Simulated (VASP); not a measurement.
PdAu4:

```xyz
5
Lattice="-2.8142 2.8142 2.8142 2.8142 -2.8142 2.8142 2.8142 2.8142 -2.8142" Properties=species:S:1:pos:R:3 pbc="T T T"
Pd    0.0000    0.0000    0.0000
Au    1.4071    1.4071    1.4071
Au   -1.4071    1.4071    1.4071
Au    1.4071    1.4071   -1.4071
Au    1.4071   -1.4071    1.4071
```

The cell was built by a generator and needn't be a form met in nature.

Base run:

```yaml
Program: VASP 6.6.1
Functional: r2SCAN
Potentials_or_basis: VASP PAW PBE potentials, release 64 (Pd, Au)
Cutoff: 520 eV
k_mesh: 5 × 5 × 5
Occupations: fermi-dirac, width 0.1 eV
Spin: no spin polarisation
```

Its results: band gap on the k mesh none (metal or under the smearing width); pressure 31.3 GPa.

Problem. The run is repeated on the same cell with these changes: k mesh from 5 × 5 × 5 to 5 × 5 × 5, shifted; further incar settings from ALGO = Normal; EDIFF = 1e-06; NBANDS = 35 to ALGO = Normal; EDIFF = 1e-07; NBANDS = 35. What comes out?

Solution. Band gap on the k mesh none (metal or under the smearing width); pressure 30.6 GPa.

Caveats: the pressure on the cell as given is tens of GPa; the PAW data sets were made with another functional, which shifts forces and pressure a little.

Not every run made on this cell is shown here.

Of two timed runs behind this (r2SCAN single point; inputs of 5 atoms), the shorter took 71 s of wall time and the longer 74 s, on one MPI rank of Intel Xeon Platinum 8559C (Emerald Rapids). Launch command: `mpirun -np 1 vasp_std > vasp.out`. The hosts were shared with other jobs.
